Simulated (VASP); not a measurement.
# RbSbO3 (Pm-3m) in VASP: a series of runs, part 2 of 2

VASP 6.6.1. Earlier steps stand in the parts before.

## (3) Single point, PBEsol+D3(BJ)

This run uses another cell than the first one, of 12.81 Å³/atom.

INCAR reads:

```
SYSTEM = RbSbO3
PREC = Accurate
ENCUT = 600
EDIFF = 1E-6
ISMEAR = -1
SIGMA = 0.01
LREAL = .FALSE.
LASPH = .TRUE.
NELM = 120
ALGO = Normal
ISIF = 2
LWAVE = .FALSE.
LCHARG = .FALSE.
GGA = PS
IVDW = 12
NBANDS = 24
GGA_COMPAT = .FALSE.
```

KPOINTS reads:

```
Automatic mesh
0
G
  4 4 4
  0 0 0
```

POSCAR reads:

```
RbSbO3
1.0
    4.0011138485      0.0000000000      0.0000000000
    0.0000000000      4.0011138485      0.0000000000
    0.0000000000      0.0000000000      4.0011138485
Rb Sb O
1 1 3
Direct
    0.0000000000      0.0000000000      0.0000000000
    0.5000000000      0.5000000000      0.5000000000
    0.5000000000      0.5000000000      0.0000000000
    0.0000000000      0.5000000000      0.5000000000
    0.5000000000      0.0000000000      0.5000000000
```

Potentials or basis: VASP PAW PBE potentials, release 64 (Rb_sv, Sb, O).

Command:

```bash
> cat potpaw_PBE.64/Rb_sv/POTCAR potpaw_PBE.64/Sb/POTCAR potpaw_PBE.64/O/POTCAR > POTCAR
> mpirun -np 1 vasp_std > vasp.out
```

OUTCAR:

```text
SYSTEM = RbSbO3
   PREC = Accurate
   ENCUT = 600
   EDIFF = 1E-6
   ISMEAR = -1
   LREAL = .FALSE.
   LASPH = .TRUE.
   NELM = 120
   ISIF = 2
   GGA = PS
   IVDW = 12
 IVDW          = 12

 ion  position               nearest neighbor table
   1  0.000  0.000  0.000-   3 2.83   4 2.83   5 2.83   4 2.83   5 2.83   3 2.83   4 2.83   4 2.83
                             3 2.83   5 2.83   5 2.83   3 2.83   2 3.47   2 3.47   2 3.47   2 3.47
   2  0.500  0.500  0.500-   3 2.00   4 2.00   5 2.00   3 2.00   5 2.00   4 2.00   1 3.47   1 3.47
[... 465 lines left out ...]
  -------------------------------------------------------------------------------------
  Total       0.19322     0.19322     0.19322     0.00000     0.00000     0.00000
  in kB       4.83300     4.83300     4.83300     0.00000     0.00000     0.00000
  external pressure =        4.83 kB  Pullay stress =        0.00 kB

 VOLUME and BASIS-vectors are now :
 -----------------------------------------------------------------------------
  energy-cutoff  :      600.00
  volume of cell :       64.05
      direct lattice vectors                 reciprocal lattice vectors
     4.001113849  0.000000000  0.000000000     0.249930404  0.000000000  0.000000000
     0.000000000  4.001113849  0.000000000     0.000000000  0.249930404  0.000000000
     0.000000000  0.000000000  4.001113849     0.000000000  0.000000000  0.249930404

 POSITION                                       TOTAL-FORCE (eV/Angst)
 -----------------------------------------------------------------------------------
      0.00000      0.00000      0.00000         0.000000      0.000000      0.000000
      2.00056      2.00056      2.00056         0.000000      0.000000      0.000000
      2.00056      2.00056      0.00000         0.000000      0.000000      0.000000
      0.00000      2.00056      2.00056         0.000000      0.000000      0.000000
      2.00056      0.00000      2.00056         0.000000      0.000000      0.000000
 -----------------------------------------------------------------------------------
    total drift:                                0.000000     -0.000000     -0.000000

  FREE ENERGIE OF THE ION-ELECTRON SYSTEM (eV)
  ---------------------------------------------------
  free  energy   TOTEN  =       -29.9088874737 eV

  energy  without entropy=      -29.9080401779  energy(sigma->0) =      -29.90846383
```

stdout:

```text
POSCAR found type information on POSCAR RbSbO
 POSCAR found :  3 types and       5 ions
 scaLAPACK will be used
 -----------------------------------------------------------------------------
|                                                                             |
|                                                                             |
|     You enforced a specific xc type in the INCAR file but a different       |
|     I HOPE YOU KNOW WHAT YOU ARE DOING!                                     |
|                                                                             |
 -----------------------------------------------------------------------------

 LDA part: xc-table for (Slater+PW92), standard interpolation
 POSCAR, INCAR and KPOINTS ok, starting setup
 FFT: planning ... GRIDC
 FFT: planning ... GRID_SOFT
 FFT: planning ... GRID
 WAVECAR not read
 entering main loop
```

Wall time 28 s (1 thread of Intel Xeon 8481C, shared host); peak memory 0.19 GiB.

What came out:

```
Free energy                : -29.9089 eV
Pressure                   : 0.5 GPa
Band gap on the k mesh     : zero (bands 16 and 17 overlap by 0.72 eV)
Dispersion energy per atom : -0.251 eV
```

Levels at points of the mesh, in eV from the Fermi level:
```csv
k point,band 13,band 14,band 15,band 16,band 17,band 18,band 19,band 20
"(0.00, 0.00, 0.00)",-1.14,-1.14,-0.73,-0.73,-0.73,7.75,7.75,8.24
"(0.50, 0.00, 0.00)",-1.30,-1.30,-1.17,-1.17,3.38,8.45,9.51,10.17
"(0.50, 0.50, 0.00)",-1.76,-1.34,-1.34,-0.06,5.84,7.27,7.27,9.73
"(0.50, 0.50, 0.50)",-1.75,-0.01,-0.01,-0.01,5.33,5.33,5.33,8.05
```

Caveat: the k points lie up to 0.39 Å⁻¹ apart, too coarse for converged energies and pressures of a metal; the PAW data sets were made with another functional, which shifts forces and pressure a little; spin-orbit coupling is left out, which moves the levels of the heavy elements.

## (4) Relaxation of cell and atoms, PBEsol+D3(BJ)

This run uses another cell than the first one, of 14.92 Å³/atom.

INCAR reads:

```
SYSTEM = RbSbO3
PREC = Accurate ; ENCUT = 600
EDIFF = 1E-7 ; ISMEAR = -1
SIGMA = 0.01 ; LREAL = .False.
LASPH = .True. ; NELM = 120
ALGO = Normal ; ISIF = 3
LWAVE = .False. ; LCHARG = .False.
GGA = PS ; IVDW = 12
IBRION = 2 ; NSW = 60
EDIFFG = -0.01 ; GGA_COMPAT = .False.
NELMIN = 4
```

KPOINTS reads:

```
Automatic mesh
0
Gamma
  3 3 3
  0 0 0
```

Changes to POSCAR since step 3:

```diff
@@ -2,5 +2,5 @@
 1.0
-    4.0011138485      0.0000000000      0.0000000000
-    0.0000000000      4.0011138485      0.0000000000
-    0.0000000000      0.0000000000      4.0011138485
+    4.2100000000      0.0000000000      0.0000000000
+    0.0000000000      4.2100000000      0.0000000000
+    0.0000000000      0.0000000000      4.2100000000
 Rb Sb O
```

Command:

```bash
> cat potpaw_PBE.64/Rb_sv/POTCAR potpaw_PBE.64/Sb/POTCAR potpaw_PBE.64/O/POTCAR > POTCAR
> mpirun -np 1 vasp_std > vasp.out
```

Run time: 64 s. Hardware: 1 thread of Intel Xeon 8481C, shared host; peak memory 0.23 GiB.

Results (log left out):

```
Free energy                           : -29.9346 eV
Relaxed volume                        : 12.91 Å³/atom
Relaxed cell                          : a = 4.012 Å, b = 4.012 Å, c = 4.012 Å, α = 90.00°, β = 90.00°, γ = 90.00°
Space group after relaxing (to 0.1 Å) : Pm-3m (No. 221)
Energy gained by relaxing             : 116.2 meV/atom
Ionic steps                           : 6
Pressure after relaxing               : 0.0 GPa
Band gap on the k mesh                : zero (bands 16 and 17 overlap by 0.41 eV)
Dispersion energy per atom            : -0.249 eV
```

Step by step:
```csv
step,energy change (eV),largest force (eV/Å),pressure (GPa),volume (Å³)
1,0.0000,0.0000,-15.79,74.62
2,-0.3748,0.0000,15.14,59.83
3,-0.5810,0.0000,-0.15,64.62
4,-0.5809,0.0000,0.33,64.43
5,-0.5810,0.0000,-0.25,64.66
6,-0.5810,0.0000,0.01,64.56
```

Final structure:
```yaml
crystal:
  lattice:
    - [4.01163, 0.00000, 0.00000]
    - [0.00000, 4.01163, 0.00000]
    - [0.00000, 0.00000, 4.01163]
  atoms:
    - { symbol: Rb, position: [0.00000, 0.00000, 0.00000] }
    - { symbol: Sb, position: [0.50000, 0.50000, 0.50000] }
    - { symbol: O, position: [0.50000, 0.50000, 0.00000] }
    - { symbol: O, position: [0.00000, 0.50000, 0.50000] }
    - { symbol: O, position: [0.50000, 0.00000, 0.50000] }
```

Levels at points of the mesh, in eV from the Fermi level:
```tsv
k point	band 14	band 15	band 16	band 17	band 18	band 19
(0.00, 0.00, 0.00)	-0.83	-0.43	-0.43	-0.43	8.04	8.04
```

Caveat: the k points lie up to 0.52 Å⁻¹ apart in the final cell; semilocal functionals underestimate gaps, and a narrow one can read as zero; the PAW data sets were made with another functional, which shifts forces and pressure a little; spin-orbit coupling is left out, which moves the levels of the heavy elements.

## (5) Overview

```csv
task,cell,k mesh,gap on the mesh (eV),pressure (GPa)
single point,"a = 4.009 Å, 5 atoms",3 × 3 × 3,none,0.4
single point,"a = 4.001 Å, 5 atoms",4 × 4 × 4,none,0.5
relaxation of cell and atoms,"relaxed from a = 4.210 Å, 5 atoms",3 × 3 × 3,none,0.0
```

Alike in all rows: level PBEsol+D3(BJ); potentials or basis VASP PAW PBE potentials, release 64 (Rb_sv, Sb, O); no spin polarisation; cutoff (eV) 600; smearing fermi-dirac 0.01 eV.

Caveats: all runs use coarse meshes; the PAW data sets were made with another functional, which shifts forces and pressure a little; spin-orbit coupling is left out, which moves the levels of the heavy elements; semilocal functionals underestimate gaps, and a narrow one can read as zero (at least some runs).

Total energies depend on the potentials used, so only differences within one code and one set of settings carry meaning.
